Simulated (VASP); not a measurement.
Here is the system:

```xyz
4
Lattice="1.2776 -2.2128 0.0000 1.2776 2.2128 0.0000 0.0000 0.0000 4.2254" Properties=species:S:1:pos:R:3 pbc="T T T"
B      1.2776    -0.7376     2.1137
B      1.2776     0.7376     0.0010
N      1.2776    -0.7376     3.6962
N      1.2776     0.7376     1.5835
```

Method: PBE GGA, VASP's PBE PAW potentials (set 64) (plane waves; VASP). Run with 600 eV cut-off, 18×18×8 Γ-centred mesh, Gaussian smearing of 0.050 eV, potentials B N.

Each row applies one change to this cell, which was relaxed at other settings and keeps the small stress of the first row; at a fixed cut-off the stress holds a Pulay part, so it need not integrate to ΔE exactly. Stress is in GPa, positive when the cell is compressed; gaps are those on the k-mesh, and 0.00 means metallic.

```csv
change,ΔE (meV/atom),σxx,σyy,σzz,"largest shear component, with its sign (GPa)",gap (eV)
none,0.0,-0.30,-0.30,-0.30,0.00,5.21
uniaxial strain of +0.5 % along x with the ions relaxed,0.4,-4.85,-0.93,-0.60,0.00,5.21
uniaxial strain of -0.5 % along x with the ions relaxed,0.5,4.41,0.36,-0.01,0.00,5.17
uniaxial strain of +1.0 % along x with the ions relaxed,1.6,-9.26,-1.56,-0.89,0.00,5.21
uniaxial strain of -1.0 % along x with the ions relaxed,1.8,9.27,1.04,0.28,0.00,5.13
uniaxial strain of +1.5 % along x with the ions relaxed,3.6,-13.52,-2.17,-1.17,0.00,5.22
uniaxial strain of -1.5 % along x with the ions relaxed,4.1,14.29,1.72,0.58,0.00,5.08
uniaxial strain of +2.0 % along x with the ions relaxed,6.5,-17.63,-2.76,-1.46,0.00,5.22
uniaxial strain of -2.0 % along x with the ions relaxed,7.4,19.46,2.43,0.88,0.00,5.04
uniaxial strain of +2.5 % along x with the ions relaxed,10.0,-21.61,-3.34,-1.74,0.00,5.22
uniaxial strain of -2.5 % along x with the ions relaxed,11.6,24.80,3.15,1.18,0.00,4.98
uniaxial strain of +3.0 % along x with the ions relaxed,14.3,-25.44,-3.92,-2.01,0.00,5.22
uniaxial strain of -3.0 % along x with the ions relaxed,16.8,30.31,3.89,1.48,0.00,4.93
```

Failed runs are left out, and for metals the shear rows, which the mesh's noise covers.

The compound is BN in the wurtzite structure, a metastable high-pressure form.
